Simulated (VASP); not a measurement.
**KNbO₃ (space group Amm2): computed properties**

Level of theory: r2SCAN meta-GGA, VASP's PBE PAW potentials (set 64) (plane waves; VASP 6.6.1).

```yaml
space_group: Amm2 (38)
cell: a = 3.969 Å, b = 5.712 Å, c = 5.738 Å, α = 90.00°, β = 90.00°, γ = 90.00°
volume_per_atom: 13.01 Å³/atom
band gap (over mesh and band path): 2.46 eV
smallest direct gap (over mesh and band path): 3.36 eV
band_edge_character: indirect, T to Γ
density: 4.60 g/cm³
mean ε∞ (independent particles): 5.09
```

```cif
data_K2Nb2O6
_chemical_formula_sum 'K2 Nb2 O6'
_space_group_name_H-M_alt 'Amm2'
_space_group_IT_number 38
_space_group_name_Hall 'A 2 -2'
_cell_length_a 3.96936
_cell_length_b 5.71159
_cell_length_c 5.73782
_cell_angle_alpha 90.000
_cell_angle_beta 90.000
_cell_angle_gamma 90.000
loop_
_atom_site_label
_atom_site_type_symbol
_atom_site_symmetry_multiplicity
_atom_site_Wyckoff_symbol
_atom_site_fract_x
_atom_site_fract_y
_atom_site_fract_z
_atom_site_occupancy
K1 K 2 b 0.50000 0.50000 0.01228 1
Nb1 Nb 2 a 0.00000 0.00000 0.99781 1
O1 O 4 d 0.00000 0.25339 0.28206 1
O2 O 2 b 0.50000 0.50000 0.53379 1
```
(The calculation used a cell of 5 atoms; values per cell refer to that cell.)

The structure comes from a computed database's KNbO3 entry (Amm2); how it stands against other phases isn't given here. It was relaxed first. Symmetry was kept, so distortions that lower it aren't found.
